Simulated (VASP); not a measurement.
These are PBE GGA, VASP's PBE PAW potentials (set 64) (plane waves; VASP) values and carry that method's errors. Each cell was relaxed at this level.

Without a dispersion term in the relaxation, distances and binding between the weakly bound layers, chains or molecules are unreliable, and so is what depends on them.

Problem. Which of these has an unstable (imaginary) mode at Γ at this level?
A) TiO2, P4_2/mnm (136)
B) MgI2, P-3m1 (164)
C) ZnSe, F-43m (216)
D) CdSe, P6_3mc (186)

Solution. A, TiO2, P4_2/mnm (136). Its optical Γ-point modes are 100i, 48i (×2), 10, 151, 357 (×2), 358, 417, 429 (×2), 470 (×2), 568, 770 cm⁻¹. The instability is PBE's error at its own relaxed cell: real rutile is an incipient ferroelectric, whose polar modes are soft but stable.
